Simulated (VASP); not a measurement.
Here is the system:

```
CELL_PARAMETERS angstrom
      0.00000     2.53621     2.53621
      2.53621     0.00000     2.53621
      2.53621     2.53621     0.00000
ATOMIC_POSITIONS crystal
  Hf 0.99507 0.00493 0.99507
  O  0.25000 0.25000 0.25000
  O  0.75000 0.75000 0.75000
```

All values below come from PBE GGA, VASP's PBE PAW potentials (set 64) (plane waves; VASP 6.6.1). Run with 600 eV cut-off, 8×8×8 Γ-centred mesh, Gaussian smearing of 0.050 eV, potentials Hf_pv O.

Problem. Predict the energy per atom (σ→0), largest force.

Solution. 
```
Item                            Result
---------------------  ---------------
energy per atom (σ→0)  -10.084 eV/atom
largest force               0.127 eV/Å
```

Total energies compare only between runs with the same potentials, cut-off and functional.

The compound is HfO2 in the fluorite structure, the high-temperature cubic form, which is unstable at 0 K; the monoclinic form is the stable one. This cell was strained or had an atom moved on purpose.
